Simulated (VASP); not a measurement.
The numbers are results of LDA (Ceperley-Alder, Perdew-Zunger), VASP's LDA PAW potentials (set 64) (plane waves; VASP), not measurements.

Input for VASP

### KPOINTS
```
Automatic mesh
0
Gamma
14 14 14
0 0 0
```

### POSCAR
```
Au
1.0
  0.0000000000   2.0657408770   2.0657408770
  2.0657408770   0.0000000000   2.0657408770
  2.0657408770   2.0657408770   0.0000000000
Au
1
Direct
  0.0000000000   0.0000000000   0.0000000000
```

**INCAR**
```
# general
SYSTEM =Au
PREC   =Accurate
ENCUT  =400   # plane-wave cut-off (eV)
LREAL  =.FALSE.   # projection in real space or not
LASPH  =.TRUE.

# electronic loop
EDIFF  =1E-8
NELM   =100
ALGO   =Normal
LMAXMIX=6   # l cut-off of mixed one-centre charges

# smearing
ISMEAR =1
SIGMA  =0.1   # width (eV)

# ions
IBRION =1   # quasi-Newton
NSW    =30   # most ionic steps
ISIF   =2   # forces and stress, cell fixed
EDIFFG =-0.001   # ionic stop

# output
LWAVE  =.FALSE.
LCHARG =.FALSE.
```

POTCAR, in this order: Au (LDA.64 set). Program: vasp_std.

The resulting files:

File OSZICAR:
```
       N       E                     dE             d eps       ncg     rms          rms(c)
DAV:   1     0.295406593215E+02    0.29541E+02   -0.49761E+03  2200   0.861E+02
DAV:   2    -0.449801336227E+01   -0.34039E+02   -0.32057E+02  1980   0.169E+02
DAV:   3    -0.473888472826E+01   -0.24087E+00   -0.24077E+00  2241   0.146E+01
DAV:   4    -0.473949882501E+01   -0.61410E-03   -0.61409E-03  2104   0.788E-01
DAV:   5    -0.473950271104E+01   -0.38860E-05   -0.38861E-05  2164   0.594E-02    0.868E+00
DAV:   6    -0.443446949208E+01    0.30503E+00   -0.10694E+00  1916   0.978E+00    0.547E+00
DAV:   7    -0.441442531490E+01    0.20044E-01   -0.67116E-02  2009   0.236E+00    0.273E+00
DAV:   8    -0.441121603199E+01    0.32093E-02   -0.12653E-03  1956   0.445E-01    0.224E-01
DAV:   9    -0.441121457692E+01    0.14551E-05   -0.62361E-06  2171   0.255E-02    0.692E-03
DAV:  10    -0.441121581391E+01   -0.12370E-05   -0.82699E-07  2106   0.921E-03    0.180E-03
DAV:  11    -0.441121582357E+01   -0.96607E-08   -0.12745E-08  2027   0.105E-03
   1 F= -.44112158E+01 E0= -.44114327E+01  d E =-.441122E+01
```

OUTCAR:
```
------------------------ aborting loop because EDIFF is reached ----------------------------------------
  FORCE on cell =-STRESS in cart. coord.  units (eV):
  Direction    XX          YY          ZZ          XY          YZ          ZX
  --------------------------------------------------------------------------------------
  Total       -1.0685267     -1.0685267     -1.0685267     -0.0000000      0.0000000     -0.0000000
  in kB      -97.1042931    -97.1042931    -97.1042931     -0.0000000      0.0000000     -0.0000000
  external PRESSURE =     -97.1042931 kB  Pullay stress =       0.0000000 kB
  volume of cell :       17.63
      direct lattice vectors                 reciprocal lattice vectors
     0.000000000  2.065740877  2.065740877    -0.242043911  0.242043911  0.242043911
     2.065740877  0.000000000  2.065740877     0.242043911 -0.242043911  0.242043911
     2.065740877  2.065740877  0.000000000     0.242043911  0.242043911 -0.242043911
 POSITION                                       TOTAL-FORCE (eV/Angst)
 -----------------------------------------------------------------------------------
      0.00000      0.00000      0.00000        -0.000000     -0.000000     -0.000000
 -----------------------------------------------------------------------------------
    total drift:                               -0.000000     -0.000000     -0.000000
  FREE ENERGIE OF THE ION-ELECTRON SYSTEM (eV)
  ---------------------------------------------------
  free  energy   TOTEN  =        -4.4112158236 eV

  energy  without entropy=       -4.4118663439  energy(sigma->0) =       -4.41143266

 reached required accuracy - stopping structural energy minimisation
```
(Selected blocks of OUTCAR.)

The compound is Au in the fcc structure. This cell is one point of a volume scan, at 1.06 of the reference volume. The start is the result of an earlier pass.
